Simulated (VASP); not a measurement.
```
Mg2Sn
1.0
    0.00000     3.40567     3.40567
    3.40567     0.00000     3.40567
    3.40567     3.40567     0.00000
Mg Sn
2 1
Cartesian
  1.70284   1.70284   1.70284
  5.10851   5.10851   5.10851
  0.00000   0.00000   0.00000
```

Level of theory: MS2 meta-GGA, VASP's PBE PAW potentials (set 64) (plane waves; VASP). Run with 520 eV cut-off, 8×8×8 Γ-centred mesh, first-order Methfessel-Paxton smearing of 0.10 eV, potentials Mg Sn_d.

Unless said otherwise, spin-orbit coupling is left out, though it shifts the bands of the heavy elements here.

**Question.** Predict the energy per atom (σ→0), pressure, band gap (on the k-mesh) with the smallest direct gap where there is one.

**Answer.** 
| Property | Value |
|---|---|
| band gap (on the k-mesh) | none (metal, semimetal or under 0.01 eV) |
| energy per atom (σ→0) | -3.680 eV/atom |
| pressure | -1.22 GPa |

Only differences to runs with the same potentials and settings are physical.

The compound is Mg2Sn in the antifluorite structure. This cell is one point of a volume scan, at 1.03 of the reference volume.
